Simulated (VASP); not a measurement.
Consider the following.

```
Ge
1.0
    4.00890     0.00000     0.00000
   -2.00445     3.47181     0.00000
    0.00000     0.00000    24.85008
Ge
6
Direct
  0.66667   0.33333   0.38475
  0.00000   0.00000   0.35181
  0.33333   0.66667   0.51646
  0.66667   0.33333   0.48353
  0.00000   0.00000   0.64819
  0.33333   0.66667   0.61525
```

Level of theory: PBEsol GGA, VASP's PBE PAW potentials (set 64) (plane waves; VASP). Numerical set-up: PREC = Normal, EDIFF = 1E-5, 400 eV cut-off, 8×8×1 Γ-centred mesh, first-order Methfessel-Paxton smearing of 0.10 eV, potentials Ge_d.

Problem. The ions are relaxed. Which structure does the run end with?

Solution. 
```
Ge
1.0
    4.00890     0.00000     0.00000
   -2.00445     3.47181     0.00000
    0.00000     0.00000    24.85008
Ge
6
Direct
  0.66667   0.33333   0.38171
  0.00000   0.00000   0.35044
  0.33333   0.66667   0.51626
  0.66667   0.33333   0.48374
  0.00000   0.00000   0.64956
  0.33333   0.66667   0.61829
```

Problem. How much energy does the relaxation gain?

Solution. The energy (σ→0) changes by -5.7 meV/atom, in 13 ionic steps.

The cell is a thin slab with vacuum, built from Ge (diamond): (111) face. The 1×1 surface cell keeps the face unreconstructed, whereas the real Ge(111) surface reconstructs in larger cells. The run is not spin-polarised.
